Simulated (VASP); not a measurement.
Computed with PBEsol GGA, VASP's PBE PAW potentials (set 64) (plane waves; VASP).

VASP ran on this input.

File POSCAR:
```
InBi
1
    0.0000000000     3.3984280000     3.3984280000
    3.3984280000     0.0000000000     3.3984280000
    3.3984280000     3.3984280000     0.0000000000
In Bi
1 1
Direct
  0.0000000000   0.0000000000   0.0000000000
  0.2500000000   0.2500000000   0.2500000000
```

KPOINTS:
```
K-points
0
Gamma
6 6 6
```

**INCAR**
```
! general
SYSTEM  = InBi
PREC    = Accurate
ENCUT   = 300
LREAL   = .FALSE.
LASPH   = .TRUE.

! electronic loop
EDIFF   = 1E-6
NELM    = 100
ALGO    = Normal
LMAXMIX = 4

! smearing
ISMEAR  = 0
SIGMA   = 0.1

! functional
GGA     = PS

! ions
ISIF    = 2

! output
LWAVE   = .FALSE.
LCHARG  = .FALSE.
```

POTCAR, in this order: In_d Bi_d (PBE.64 set). Program: vasp_std.

At this cut-off the stress carries a Pulay error, which pulls relaxed volumes low. Unless said otherwise, spin-orbit coupling is left out, though it shifts the bands of the heavy elements here.

Problem. What does the run give for the energy per atom (σ→0), pressure, band gap (on the k-mesh)?

Solution. 
| Property | Result |
|---|---|
| energy per atom (σ→0) | -3.574 eV/atom |
| band gap (on the k-mesh) | none (metal, semimetal or under 0.01 eV) |
| pressure | -1.44 GPa |

OSZICAR:
```
...
DAV:   7    -0.714902729738E+01    0.16289E-01   -0.55673E-02   828   0.259E+00    0.342E-01
DAV:   8    -0.714867813568E+01    0.34916E-03   -0.66642E-03   670   0.110E+00    0.115E-01
DAV:   9    -0.714902783228E+01   -0.34970E-03   -0.65510E-04   742   0.266E-01    0.481E-02
DAV:  10    -0.714906300481E+01   -0.35173E-04   -0.73732E-05   676   0.856E-02    0.125E-02
DAV:  11    -0.714907565969E+01   -0.12655E-04   -0.14332E-05   578   0.326E-02    0.502E-03
DAV:  12    -0.714907726315E+01   -0.16035E-05   -0.30230E-06   512   0.126E-02    0.332E-03
DAV:  13    -0.714907750914E+01   -0.24599E-06   -0.28149E-07   342   0.473E-03
   1 F= -.71490775E+01 E0= -.71476633E+01  d E =-.282848E-02
```

The structure is hypothetical zinc-blende InBi (F-43m), from a computed database's entry with its cell scaled; real InBi is tetragonal (PbO type). The cell was not relaxed at this level, so the pressure belongs to this chosen volume.
